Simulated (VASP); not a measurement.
# Tl12O (a cell with a defect) in VASP: a series of runs

The runs below take Tl12O (a cell with a defect) through single point, with PBE+D3(BJ).

Everything below comes from runs of VASP 6.6.1. Logs are shortened: lines on timing, memory, paths and dates and some standing lists are left out, and cuts for length are marked.

**1. The cell of the first run**

The cell holds a defect, 13 atoms: a = 6.920 Å, b = 10.380 Å, c = 5.533 Å, α = 90.00°, β = 90.00°, γ = 120.00°.

**2. Single point, PBE+D3(BJ)**

File INCAR:

```
SYSTEM = Tl12O
PREC = Accurate
ENCUT = 520
EDIFF = 1E-6
ISMEAR = -1
SIGMA = 0.1
LREAL = .False.
LASPH = .True.
NELM = 120
ALGO = Normal
ISIF = 2
LWAVE = .False.
LCHARG = .False.
GGA = PE
IVDW = 12
NBANDS = 93
GGA_COMPAT = .False.
```

File KPOINTS:

```
Automatic mesh
0
Gamma
  2 1 2
  0 0 0
```

File POSCAR:

```
Tl12O
1.0
    6.9200000000      0.0000000000      0.0000000000
   -5.1900000000      8.9893440000      0.0000000000
    0.0000000000      0.0000000000      5.5325400000
Tl O
12 1
Direct
   -0.0204935449     -0.0069971735     -0.0198100692
    0.1830366224      0.2619101016      0.5286721831
   -0.0021040980      0.3308361545      0.0263351011
    0.1596223225      0.5493615552      0.4574390786
   -0.0127632067      0.6554872080     -0.0364570342
    0.1754890498      0.8853148795      0.5452829984
    0.5189024050     -0.0168199148     -0.0380114739
    0.6170442999      0.1763866195      0.4779721430
    0.4728517328      0.3103341022      0.0167192646
    0.6533928578      0.5693407661      0.4979810358
    0.4484893071      0.6269645482     -0.0165204409
    0.6995201507      0.9091097192      0.4382254805
    0.1263285793      0.0484573735      0.3576115130
```

Potentials or basis: VASP PAW PBE potentials, release 64 (Tl_d, O).

Command:

```
cat potpaw_PBE.64/Tl_d/POTCAR potpaw_PBE.64/O/POTCAR > POTCAR
mpirun -np 1 vasp_std > vasp.out
```

OUTCAR:

```text
SYSTEM = Tl12O
   PREC = Accurate
   ENCUT = 520
   EDIFF = 1E-6
   ISMEAR = -1
   LREAL = .False.
   LASPH = .True.
   NELM = 120
   ISIF = 2
   GGA = PE
   IVDW = 12
 IVDW          = 12

 ion  position               nearest neighbor table
   1  0.980  0.993  0.980-  13 2.27  12 3.04   7 3.14   6 3.22   9 3.36  12 3.44   3 3.45   2 3.48
                             5 3.53  11 3.74   7 3.79   6 3.79   2 3.88
   2  0.183  0.262  0.529-  13 2.26   4 3.09  10 3.23   9 3.25   3 3.26   3 3.29   9 3.36   1 3.48
                             8 3.54  12 3.55   8 3.57   1 3.88   6 3.88  11 4.14
   3  0.998  0.331  0.026-   4 3.09  11 3.11   2 3.26   2 3.29   8 3.40   9 3.40   5 3.43   1 3.45
                             7 3.49   9 3.53   4 3.71   8 3.81
   4  0.160  0.549  0.457-   3 3.09   2 3.09  11 3.15  10 3.33   5 3.38  11 3.39   5 3.43   6 3.47
                            10 3.62   3 3.71  12 3.74   8 3.82
   5  0.987  0.655  0.964-   6 3.10  10 3.27  11 3.35   4 3.38   3 3.43   4 3.43   1 3.53   7 3.55
                            10 3.58   9 3.58  11 3.59   6 3.83
   6  0.175  0.885  0.545-  13 2.15   8 3.06   7 3.10   5 3.10   1 3.22   4 3.47  10 3.47  12 3.47
                            12 3.56   1 3.79   5 3.83   7 3.83   2 3.88
   7  0.519  0.983  0.962-   6 3.10   1 3.14  12 3.17   8 3.21   8 3.36  12 3.39  11 3.48   3 3.49
                             5 3.55   9 3.58   1 3.79   6 3.83
   8  0.617  0.176  0.478-  13 3.04   6 3.06  12 3.11   7 3.21   9 3.29   7 3.36   3 3.40   2 3.54
                             2 3.57   9 3.63   3 3.81   4 3.82  10 3.96
   9  0.473  0.310  0.017-   2 3.25   8 3.29   2 3.36   1 3.36  11 3.38   3 3.40   3 3.53  10 3.54
                             7 3.58   5 3.58   8 3.63  10 3.70
  10  0.653  0.569  0.498-   2 3.23  11 3.23   5 3.27   4 3.33  11 3.36  12 3.39   6 3.47   9 3.54
                             5 3.58   4 3.62   9 3.70   8 3.96
  11  0.448  0.627  0.983-   3 3.11   4 3.15  10 3.23   5 3.35  10 3.36   9 3.38   4 3.39   7 3.48
                            12 3.58   5 3.59   1 3.74  12 3.95   2 4.14
  12  0.700  0.909  0.438-  13 2.60   1 3.04   8 3.11   7 3.17   7 3.39  10 3.39   1 3.44   6 3.47
                             2 3.55   6 3.56  11 3.58   4 3.74  11 3.95
  13  0.126  0.048  0.358-   6 2.15   2 2.26   1 2.27  12 2.60   8 3.04

  LATTYP: Found a simple monoclinic cell.
 ALAT       =     6.9200000000
 B/A-ratio  =     0.7995000000
 C/A-ratio  =     1.3228756993
 COS(beta)  =    -0.1889822302

  Lattice vectors:

 A1 = (   6.9200000000,   0.0000000000,   0.0000000000)
 A2 = (   0.0000000000,   0.0000000000,   5.5325400000)
 A3 = (  -1.7300000000,  -8.9893440000,   0.0000000000)

Analysis of symmetry for initial positions (statically):
=====================================================================
 Subroutine PRICEL returns:
 Original cell was already a primitive cell.

 Routine SETGRP: Setting up the symmetry group for a
 simple monoclinic supercell.

 Subroutine GETGRP returns: Found  1 space group operations
 (whereof  1 operations were pure point group operations)
 out of a pool of  4 trial point group operations.

The static configuration has the point symmetry C_1 .

Analysis of symmetry for dynamics (positions and initial velocities):
=====================================================================
 Subroutine PRICEL returns:
 Original cell was already a primitive cell.

 Routine SETGRP: Setting up the symmetry group for a
 simple monoclinic supercell.

 Subroutine GETGRP returns: Found  1 space group operations
 (whereof  1 operations were pure point group operations)
 out of a pool of  4 trial point group operations.

The dynamic configuration has the point symmetry C_1 .

 Subroutine INISYM returns: Found  1 space group operations
 (whereof  1 operations are pure point group operations),
 and found     1 'primitive' translations

----------------------------------------------------------------------------------------

                                     Primitive cell

  volume of cell :     344.1586

  direct lattice vectors                    reciprocal lattice vectors
     6.920000000  0.000000000  0.000000000     0.144508671  0.083432117  0.000000000
    -5.190000000  8.989344000  0.000000000     0.000000000  0.111242823  0.000000000
     0.000000000  0.000000000  5.532540000     0.000000000  0.000000000  0.180748806

  length of vectors
     6.920000000 10.380000267  5.532540000     0.166864238  0.111242823  0.180748806

  position of ions in fractional coordinates (direct lattice)
     0.979506455  0.993002827  0.980189931
     0.183036622  0.261910102  0.528672183
     0.997895902  0.330836154  0.026335101
     0.159622322  0.549361555  0.457439079
     0.987236793  0.655487208  0.963542966
     0.175489050  0.885314880  0.545282998
     0.518902405  0.983180085  0.961988526
     0.617044300  0.176386620  0.477972143
     0.472851733  0.310334102  0.016719265
     0.653392858  0.569340766  0.497981036
     0.448489307  0.626964548  0.983479559
     0.699520151  0.909109719  0.438225481
     0.126328579  0.048457373  0.357611513

  ion indices of the primitive-cell ions
   primitive index   ion index
                 1           1
                 2           2
                 3           3
                 4           4
                 5           5
                 6           6
                 7           7
                 8           8
                 9           9
                10          10
                11          11
                12          12
                13          13

----------------------------------------------------------------------------------------

 KPOINTS: Automatic mesh

Automatic generation of k-mesh.
 Grid dimensions read from file:
 generate k-points for:    2    1    2

 Generating k-lattice:

  Cartesian coordinates                     Fractional coordinates (reciprocal lattice)
     0.072254335  0.041716058  0.000000000     0.500000000  0.000000000  0.000000000
     0.000000000  0.111242823  0.000000000     0.000000000  1.000000000  0.000000000
     0.000000000  0.000000000  0.090374403     0.000000000  0.000000000  0.500000000

  Length of vectors
     0.083432119  0.111242823  0.090374403

  Shift w.r.t. Gamma in fractional coordinates (k-lattice)
     0.000000000  0.000000000  0.000000000

 Subroutine IBZKPT returns following result:
 ===========================================

 Found      4 irreducible k-points:

 Following reciprocal coordinates:
            Coordinates               Weight
  0.000000  0.000000  0.000000      1.000000
  0.500000 -0.000000  0.000000      1.000000
  0.000000  0.000000  0.500000      1.000000
  0.500000 -0.000000  0.500000      1.000000
   k-points           NKPTS =      4   k-points in BZ     NKDIM =      4   number of bands    NBANDS=     93
   number of dos      NEDOS =    301   number of ions     NIONS =     13
   total plane-waves  NPLWV = 181440
   dimension x,y,z NGX =    54 NGY =   80 NGZ =   42
   dimension x,y,z NGXF=   108 NGYF=  160 NGZF=   84
   ions per type =              12   1
   NGX,Y,Z   is equivalent  to a cutoff of  12.97, 12.81, 12.62 a.u.
   NGXF,Y,Z  is equivalent  to a cutoff of  25.95, 25.63, 25.24 a.u.
 SYSTEM =  Tl12O
   PREC   = accura    normal or accurate (medium, high low for compatibility)
   ISTART =      0    job   : 0-new  1-cont  2-samecut
   ICHARG =      2    charge: 1-file 2-atom 10-const
   ISPIN  =      1    spin polarized calculation?
   LNONCOLLINEAR =      F non collinear calculations
   LSORBIT =      F    spin-orbit coupling
   LASPH  =      T    aspherical Exc in radial PAW
   ENCUT  =  520.0 eV  38.22 Ry    6.18 a.u.  12.87 19.30 10.29*2*pi/ulx,y,z
   NELM   =    120;   NELMIN=  2; NELMDL= -5     # of ELM steps
   EDIFF  = 0.1E-05   stopping-criterion for ELM
   LREAL  =      F    real-space projection
   EDIFFG = 0.1E-04   stopping-criterion for IOM
   NSW    =      0    number of steps for IOM
   IBRION =     -1    ionic relax: 0-MD 1-quasi-New 2-CG
   NFREE  =      0    steps in history (QN), initial steepest desc. (CG)
   ISIF   =      2    stress and relaxation
   ISYM   =      2    0-nonsym 1-usesym 2-fastsym
   POTIM  = 0.5000    time-step for ionic-motion
   TEBEG  =    0.0;   TEEND  =   0.0 temperature during run
   PSTRESS=    0.0 pullay stress
   NELECT =     162.0000    total number of electrons
   NUPDOWN=      -1.0000    fix difference up-down
   EMIN   =  10.00;   EMAX   =-10.00  energy-range for DOS
   EFERMI =   0.00;   METHOD = LEGACY
   ISMEAR =    -1;   SIGMA  =   0.10  broadening in eV -4-tet -1-fermi 0-gaus
   EFERMI_NEDOS =   21; number of points for ismear=-14 and -15
   IALGO  =     38    algorithm
   IMIX   =      4    mixing-type and parameters
     AMIX     =   0.40;   BMIX     =  1.00
     AMIX_MAG =   1.60;   BMIX_MAG =  1.00
  volume/ion in A,a.u.               =      26.47       178.65
  Fermi-wavevector in a.u.,A,eV,Ry     =   1.273484  2.406536 22.065417  1.621762
  Thomas-Fermi vector in A             =   2.406305
   LORBIT       =      0    0 simple, 1 ext, 2 COOP (PROOUT), +10 PAW based schemes
   GGA     = PE    functional components
   LHFCALC =     F    Hartree Fock is set to
   AEXX    =    0.0000 exact exchange contribution
   IVDW    =    12    specifies the selected vdW correction
   LEPSILON=     F    determine dielectric tensor
   LRPA    =     F    only Hartree local field effects (RPA)
 non-spin polarized calculation
  energy-cutoff  :      520.00
  volume of cell :      344.16
 maximum number of plane-waves:      9276
 NGX is ok and might be reduce to    54
   NGX = 25   NGY = 39   NGZ = 21

 number of electron     162.0000003 magnetization

 Free energy of the ion-electron system (eV)
  ---------------------------------------------------
  ext. energy  EPLUGINS =         0.00000000
  ---------------------------------------------------
  free energy    TOTEN  =       -31.37048418 eV

  energy without entropy =      -31.20385463  energy(sigma->0) =      -31.28716940

 E-fermi :   6.7552     XC(G=0): -10.2670

 val. band max:        6.7458227929   @ k =   0.5000  -0.0000   0.5000
 cond. band min:       6.8996658283   @ k =   0.5000  -0.0000   0.0000
 fundamental gap:      0.1538430354
 Fermi energy:         6.7551778667

 k-point     1 :       0.0000    0.0000    0.0000
  band No.  band energies     occupation
      1     -11.8063      2.00000
      2      -5.4265      2.00000
      3      -5.3688      2.00000
      4      -5.3425      2.00000
      5      -5.3131      2.00000
      6      -5.2800      2.00000
[... 85 lines left out ...]
     92       9.9568      0.00000
     93      10.1776      0.00000

 k-point     2 :       0.5000   -0.0000    0.0000
  band No.  band energies     occupation
      1     -11.8050      2.00000
      2      -5.4044      2.00000
      3      -5.3576      2.00000
      4      -5.3155      2.00000
      5      -5.2552      2.00000
      6      -5.2408      2.00000
[... 85 lines left out ...]
     92       9.7394      0.00000
     93      10.1943      0.00000

 k-point     3 :       0.0000    0.0000    0.5000
  band No.  band energies     occupation
      1     -11.7918      2.00000
      2      -5.4205      2.00000
      3      -5.3362      2.00000
      4      -5.3311      2.00000
      5      -5.3128      2.00000
      6      -5.3101      2.00000
[... 85 lines left out ...]
     92      10.5909      0.00000
     93      11.8844      0.00000

 k-point     4 :       0.5000   -0.0000    0.5000
  band No.  band energies     occupation
      1     -11.7908      2.00000
      2      -5.4052      2.00000
      3      -5.3257      2.00000
      4      -5.3068      2.00000
      5      -5.2835      2.00000
      6      -5.2581      2.00000
[... 85 lines left out ...]
     92      10.2104      0.00000
     93      11.0851      0.00000

------------------------ aborting loop because EDIFF is reached ----------------------------------------

 Edisp (eV)   -4.29627

 E8    (eV) :    -2.2220

  FORCE on cell =-STRESS in cart. coord.  units (eV):
  Direction    XX          YY          ZZ          XY          YZ          ZX
  --------------------------------------------------------------------------------------
  -------------------------------------------------------------------------------------
  Total       2.86446    12.29706    12.81772    -7.93648    -1.09888     0.15695
  in kB      13.33503    57.24708    59.67093   -36.94707    -5.11569     0.73066
  external pressure =       43.42 kB  Pullay stress =        0.00 kB

 VOLUME and BASIS-vectors are now :
 -----------------------------------------------------------------------------
  energy-cutoff  :      520.00
  volume of cell :      344.16
      direct lattice vectors                 reciprocal lattice vectors
     6.920000000  0.000000000  0.000000000     0.144508671  0.083432117  0.000000000
    -5.190000000  8.989344000  0.000000000     0.000000000  0.111242823  0.000000000
     0.000000000  0.000000000  5.532540000     0.000000000  0.000000000  0.180748806

 POSITION                                       TOTAL-FORCE (eV/Angst)
 -----------------------------------------------------------------------------------
      1.62450      8.92644      5.42294         0.352752     -0.238425     -1.028431
     -0.09270      2.35440      2.92490        -0.020385      0.290381      0.338085
      5.18840      2.97400      0.14570        -0.591594     -0.605232     -0.521254
     -1.74660      4.93840      2.53080        -0.682059      0.623033      0.617321
      3.42970      5.89240      5.33084        -0.475097     -0.126518      0.622146
     -3.38040      7.95840      3.01680         0.554081     -1.451468     -0.351530
     -1.51190      8.83814      5.32224        -0.339973      0.183946      0.380633
      3.35450      1.58560      2.64440         0.070934      0.623410     -0.086107
      1.66150      2.78970      0.09250         0.458172     -0.041660     -0.120505
      1.56660      5.11800      2.75510         0.583774      0.142835     -0.351696
     -0.15040      5.63600      5.44114         0.570625      0.637966      0.018181
      0.12240      8.17230      2.42450        -0.219257     -0.584334      0.565361
      0.62270      0.43560      1.97850        -0.261973      0.546068     -0.082202
 -----------------------------------------------------------------------------------
    total drift:                               -0.000359     -0.000160      0.000288

  FREE ENERGIE OF THE ION-ELECTRON SYSTEM (eV)
  ---------------------------------------------------
  free  energy   TOTEN  =       -35.6667507309 eV

  energy  without entropy=      -35.5001211806  energy(sigma->0) =      -35.58343596
```

Wall time 4.8 min (1 thread of Intel Xeon Platinum 8259CL at 2.50GHz (Skylake/Cascade Lake), shared host); peak memory 0.44 GiB.

Results:

```
Free energy                : -35.6668 eV
Pressure                   : 4.3 GPa
Largest force              : 1.593 eV/Å
Band gap on the k mesh     : zero (band 81 reaches 7.30 eV, above the bottom of band 82 at 6.54 eV)
Dispersion energy per atom : -0.330 eV
```

Forces on the atoms (eV/Å):
```
Tl   0.353 -0.238 -1.028
Tl  -0.020  0.290  0.338
Tl  -0.592 -0.605 -0.521
Tl  -0.682  0.623  0.617
Tl  -0.475 -0.127  0.622
Tl   0.554 -1.451 -0.352
Tl  -0.340  0.184  0.381
Tl   0.071  0.623 -0.086
Tl   0.458 -0.042 -0.121
Tl   0.584  0.143 -0.352
Tl   0.571  0.638  0.018
Tl  -0.219 -0.584  0.565
O   -0.262  0.546 -0.082
```

Caveat: the k points lie up to 0.70 Å⁻¹ apart; spin-orbit coupling is left out, which moves the levels of the heavy elements.

[end of part 1 of 2]
